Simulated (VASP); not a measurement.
# Na2TiAgH4PtF6 (an interface model) in VASP: single point with PBE

Aim: the single point of Na2TiAgH4PtF6 (an interface model) with PBE.

Everything below comes from runs of VASP 6.6.1. Logs are shortened: lines on timing, memory, paths and dates and some standing lists are left out, and cuts for length are marked.

### Step 1. The structure

The cell holds a interface, 15 atoms: a = 5.236 Å, b = 4.971 Å, c = 8.215 Å, α = 90.18°, β = 89.71°, γ = 93.29°.

The cell was built by a generator and needn't be a form met in nature.

### Step 2. Single point, PBE

The input, INCAR:

```
ALGO = Fast
EDIFF = 1E-6
ENCUT = 520
GGA = PE
ISIF = 2
ISMEAR = -1
LASPH = True
LCHARG = True
LELF = True
LREAL = Auto
LVHAR = True
LWAVE = False
NBANDS = 60
NELM = 100
PREC = Accurate
SIGMA = 0.1
```

The input, KPOINTS:

```
Automatic mesh
0
Gamma
  4 4 3
  0.5 0.5 0.5
```

The input, POSCAR:

```
Na2TiAgH4PtF6
1.0
    5.2362980000     -0.0021580000      0.0131700000
   -0.2832000000      4.9627950000     -0.0077960000
    0.0206410000     -0.0116970000      8.2153350000
H Pt Na F Ti Ag
4 1 2 6 1 1
Direct
    0.7012810000      0.6518790000      0.2670980000
    0.9175130000      0.4387570000      0.0944850000
    0.2233820000      0.1440890000      0.3281670000
    0.5057850000      0.8505600000      0.0733680000
    0.7261520000      0.6379580000      0.0853560000
    0.2113660000      0.6317150000      0.2868240000
    0.7503300000      0.1572810000      0.2926320000
    0.1679360000      0.1591230000      0.8260070000
    0.6523420000      0.9322220000      0.8906900000
    0.3807820000      0.1015300000      0.5563570000
    0.8433860000      0.4666860000      0.6616930000
    0.2846020000      0.5992390000      0.6701300000
    0.9392940000      0.9710250000      0.5261110000
    0.1185590000      0.2932870000      0.6018270000
    0.6185960000      0.8180300000      0.6009180000
```

Potentials or basis: VASP PAW PBE potentials, release 64 (H, Pt, Na_pv, F, Ti_sv, Ag).

Command:

```bash
cat potpaw_PBE.64/H/POTCAR potpaw_PBE.64/Pt/POTCAR potpaw_PBE.64/Na_pv/POTCAR potpaw_PBE.64/F/POTCAR potpaw_PBE.64/Ti_sv/POTCAR potpaw_PBE.64/Ag/POTCAR > POTCAR
mpirun -np 1 vasp_std > vasp.out
```

OUTCAR:

```text
EDIFF = 1E-6
   ENCUT = 520
   GGA = PE
   ISIF = 2
   ISMEAR = -1
   LASPH = True
   LREAL = Auto
   NELM = 100
   PREC = Accurate

 ion  position               nearest neighbor table
   1  0.701  0.652  0.267-   5 1.50
   2  0.918  0.439  0.094-   5 1.45
   3  0.223  0.144  0.328-
   4  0.506  0.851  0.073-   5 1.61
   5  0.726  0.638  0.085-   2 1.45   1 1.50   4 1.61   9 2.22   7 2.95   6 3.04   7 3.08
   6  0.211  0.632  0.287-   5 3.04
   7  0.750  0.157  0.293-   5 2.95   5 3.08  15 3.10
   8  0.168  0.159  0.826-  14 1.98
   9  0.652  0.932  0.891-   5 2.22  15 2.45
  10  0.381  0.102  0.556-  14 1.75  15 1.97
  11  0.843  0.467  0.662-  14 1.79  15 2.22
  12  0.285  0.599  0.670-  14 1.80  15 2.08
  13  0.939  0.971  0.526-  15 1.90  14 1.91
  14  0.119  0.293  0.602-  10 1.75  11 1.79  12 1.80  13 1.91   8 1.98
  15  0.619  0.818  0.601-  13 1.90  10 1.97  12 2.08  11 2.22   9 2.45   7 3.10

  LATTYP: Found a triclinic cell.
 ALAT       =     5.2363150068
 B/A-ratio  =     0.9493078414
 C/A-ratio  =     1.5689218938
 COS(alpha) =     0.0031329505
 COS(beta)  =     0.0050281816
 COS(gamma) =     0.0573870738

  Lattice vectors:

 A1 = (  -5.2362980000,   0.0021580000,  -0.0131700000)
 A2 = (  -0.2832000000,   4.9627950000,  -0.0077960000)
 A3 = (  -0.0206410000,   0.0116970000,  -8.2153350000)

Analysis of symmetry for initial positions (statically):
=====================================================================
 Subroutine PRICEL returns:
 Original cell was already a primitive cell.

 Routine SETGRP: Setting up the symmetry group for a
 triclinic supercell.

 Subroutine GETGRP returns: Found  1 space group operations
 (whereof  1 operations were pure point group operations)
 out of a pool of  2 trial point group operations.

The static configuration has the point symmetry C_1 .

Analysis of symmetry for dynamics (positions and initial velocities):
=====================================================================
 Subroutine PRICEL returns:
 Original cell was already a primitive cell.

 Routine SETGRP: Setting up the symmetry group for a
 triclinic supercell.

 Subroutine GETGRP returns: Found  1 space group operations
 (whereof  1 operations were pure point group operations)
 out of a pool of  2 trial point group operations.

The dynamic configuration has the point symmetry C_1 .
[... 138 lines left out ...]
   EFERMI =   0.00;   METHOD = LEGACY
   ISMEAR =    -1;   SIGMA  =   0.10  broadening in eV -4-tet -1-fermi 0-gaus
   EFERMI_NEDOS =   21; number of points for ismear=-14 and -15
   IALGO  =     68    algorithm
   IMIX   =      4    mixing-type and parameters
     AMIX     =   0.40;   BMIX     =  1.00
     AMIX_MAG =   1.60;   BMIX_MAG =  1.00
  volume/ion in A,a.u.               =      14.23        96.04
  Fermi-wavevector in a.u.,A,eV,Ry     =   1.241029  2.345204 20.955038  1.540152
  Thomas-Fermi vector in A             =   2.375444
   LORBIT       =      0    0 simple, 1 ext, 2 COOP (PROOUT), +10 PAW based schemes
   GGA     = PE    functional components
   LHFCALC =     F    Hartree Fock is set to
   AEXX    =    0.0000 exact exchange contribution
   IVDW    =     0    specifies the selected vdW correction
   LEPSILON=     F    determine dielectric tensor
   LRPA    =     F    only Hartree local field effects (RPA)
 non-spin polarized calculation
 RMM-DIIS sequential band-by-band and
  energy-cutoff  :      520.00
  volume of cell :      213.48
 maximum number of plane-waves:      5770
   NGX = 19   NGY = 19   NGZ = 31

 number of electron      93.0000010 magnetization

 Free energy of the ion-electron system (eV)
  ---------------------------------------------------
  ext. energy  EPLUGINS =         0.00000000
  ---------------------------------------------------
  free energy    TOTEN  =       -59.10853239 eV

  energy without entropy =      -58.96216621  energy(sigma->0) =      -59.03534930

 E-fermi :   0.9110     XC(G=0):  -8.5203

 val. band max:        0.8940293183   @ k =  -0.3750  -0.1250   0.1667
 cond. band min:       0.9323339168   @ k =  -0.3750   0.1250   0.1667
 fundamental gap:      0.0383045985
 Fermi energy:         0.9110379959

 k-point     1 :       0.1250    0.1250    0.1667
  band No.  band energies     occupation
      1     -57.7465      2.00000
      2     -34.3875      2.00000
      3     -34.2361      2.00000
      4     -33.8712      2.00000
      5     -24.0512      2.00000
      6     -23.6750      2.00000
[... 1453 lines left out ...]
     57       7.0917      0.00000
     58       7.7380      0.00000
 [bands above 58 left out]

------------------------ aborting loop because EDIFF is reached ----------------------------------------

  FORCE on cell =-STRESS in cart. coord.  units (eV):
  Direction    XX          YY          ZZ          XY          YZ          ZX
  --------------------------------------------------------------------------------------
  -------------------------------------------------------------------------------------
  Total       29.9768565     16.9866084      0.2909791     -3.1643805     -4.1675843     -2.0726391
  in kB      224.9751469    127.4838378      2.1837868    -23.7485531    -31.2775584    -15.5550763
  external PRESSURE =     118.2142571 kB  Pullay stress =       0.0000000 kB

 VOLUME and BASIS-vectors are now :
 -----------------------------------------------------------------------------
  energy-cutoff  :      520.00
  volume of cell :      213.48
      direct lattice vectors                 reciprocal lattice vectors
     5.236298000 -0.002158000  0.013170000     0.190980275  0.010897487 -0.000464321
    -0.283200000  4.962795000 -0.007796000     0.000082324  0.201504505  0.000286695
     0.020641000 -0.011697000  8.215335000    -0.000306082  0.000173749  0.121724598

 POSITION                                       TOTAL-FORCE (eV/Angst)
 -----------------------------------------------------------------------------------
      3.49302      3.23050      2.19845         0.021304     -0.365583      1.331133
      4.68207      2.17438      0.78489         2.853717     -3.264432      0.716529
      1.13566      0.71076      2.69782        -0.639689      1.240628     -0.179631
      2.40908      4.21921      0.60277        -1.442293      0.584011      0.598042
      3.62344      3.16349      0.70582        -1.803764      3.830713     -2.240323
      0.93379      3.13126      2.35421         0.175848      0.374166     -0.790149
      3.89045      0.77551      2.41273        -0.233892     -0.251191     -0.596401
      0.85135      0.77967      6.78690        -0.751743      0.694368     -2.169254
      3.17024      4.61460      7.31864         0.323044     -0.734084      0.037263
      1.97662      0.49654      4.57488         1.326314      1.185670     -0.995264
      4.29771      2.30651      5.44350        -1.646962     -0.426168     -0.207725
      1.33439      2.96545      5.50442         0.042755      0.408953     -0.236007
      4.65429      4.81082      4.32698         2.461257      1.259167     -1.710300
      0.55017      1.44823      4.94349         0.183125     -1.668921      4.276861
      3.01989      4.05135      4.93851        -0.869020     -2.867298      2.165226
 -----------------------------------------------------------------------------------
    total drift:                               -0.000296      0.007422     -0.003450

  FREE ENERGIE OF THE ION-ELECTRON SYSTEM (eV)
  ---------------------------------------------------
  free  energy   TOTEN  =       -59.1085323856 eV

  energy  without entropy=      -58.9621662125  energy(sigma->0) =      -59.03534930
```

OSZICAR:

```text
N       E                     dE             d eps       ncg     rms          rms(c)
DAV:   1     0.109072918855E+04    0.10907E+04   -0.46413E+04  2904   0.162E+03
DAV:   2     0.910919221414E+02   -0.99964E+03   -0.93320E+03  3084   0.449E+02
DAV:   3    -0.617634966599E+02   -0.15286E+03   -0.14889E+03  3372   0.186E+02
[... 26 lines left out ...]
RMM:  30    -0.591085280480E+02   -0.19776E-05   -0.23246E-05  3680   0.159E-02    0.952E-03
RMM:  31    -0.591085295681E+02   -0.15201E-05   -0.17423E-05  3493   0.140E-02    0.972E-03
RMM:  32    -0.591085307755E+02   -0.12074E-05   -0.13986E-05  3413   0.126E-02    0.984E-03
RMM:  33    -0.591085316883E+02   -0.91283E-06   -0.10860E-05  3334   0.116E-02    0.101E-02
RMM:  34    -0.591085323856E+02   -0.69722E-06   -0.87799E-06  3255   0.108E-02
   1 F= -.59108532E+02 E0= -.59035349E+02  d E =-.146366E+00
```

stdout:

```text
POSCAR found type information on POSCAR H PtNaF TiAg
 POSCAR found :  6 types and      15 ions
 scaLAPACK will be used
 LDA part: xc-table for (Slater+PW92), standard interpolation
 POSCAR, INCAR and KPOINTS ok, starting setup
 FFT: planning ... GRIDC
 FFT: planning ... GRID_SOFT
 FFT: planning ... GRID
 WAVECAR not read
 entering main loop
WARNING in EDDRMM: call to ZHEGV failed, returncode =   8  4      2
WARNING in EDDRMM: call to ZHEGV failed, returncode =   6  3     15
WARNING in EDDRMM: call to ZHEGV failed, returncode =   6  3     15
WARNING in EDDRMM: call to ZHEGV failed, returncode =   6  3     15
WARNING in EDDRMM: call to ZHEGV failed, returncode =   8  4     16
WARNING in EDDRMM: call to ZHEGV failed, returncode =   6  3     16
WARNING in EDDRMM: call to ZHEGV failed, returncode =   6  3      8
WARNING in EDDRMM: call to ZHEGV failed, returncode =   6  3      8
WARNING in EDDRMM: call to ZHEGV failed, returncode =   6  3     16
WARNING in EDDRMM: call to ZHEGV failed, returncode =   8  4     53
WARNING in EDDRMM: call to ZHEGV failed, returncode =   6  3     16
WARNING in EDDRMM: call to ZHEGV failed, returncode =   8  4     16
WARNING in EDDRMM: call to ZHEGV failed, returncode =   8  4     16
WARNING in EDDRMM: call to ZHEGV failed, returncode =   6  3     18
WARNING in EDDRMM: call to ZHEGV failed, returncode =   8  4     23
WARNING in EDDRMM: call to ZHEGV failed, returncode =   6  3      2
WARNING in EDDRMM: call to ZHEGV failed, returncode =   6  3     19
```

It took 9.1 min on 1 thread of AMD EPYC 9R45 (Zen 5), shared host; peak memory 0.41 GiB.

Results:

- Free energy: -59.1085 eV
- Pressure: 11.8 GPa
- Largest force: 4.790 eV/Å
- Band gap on the k mesh: none (metal or under the smearing width)

Forces on the atoms (eV/Å):
```
H    0.021 -0.366  1.331
H    2.854 -3.264  0.717
H   -0.640  1.241 -0.180
H   -1.442  0.584  0.598
Pt  -1.804  3.831 -2.240
Na   0.176  0.374 -0.790
Na  -0.234 -0.251 -0.596
F   -0.752  0.694 -2.169
F    0.323 -0.734  0.037
F    1.326  1.186 -0.995
F   -1.647 -0.426 -0.208
F    0.043  0.409 -0.236
F    2.461  1.259 -1.710
Ti   0.183 -1.669  4.277
Ag  -0.869 -2.867  2.165
```

Caveat: an odd number of electrons without spin polarisation forces a metal; a magnetic or distorted state may lie lower; semilocal functionals often make such compounds metallic where correlation or magnetic order opens a gap, which also shifts bond lengths.
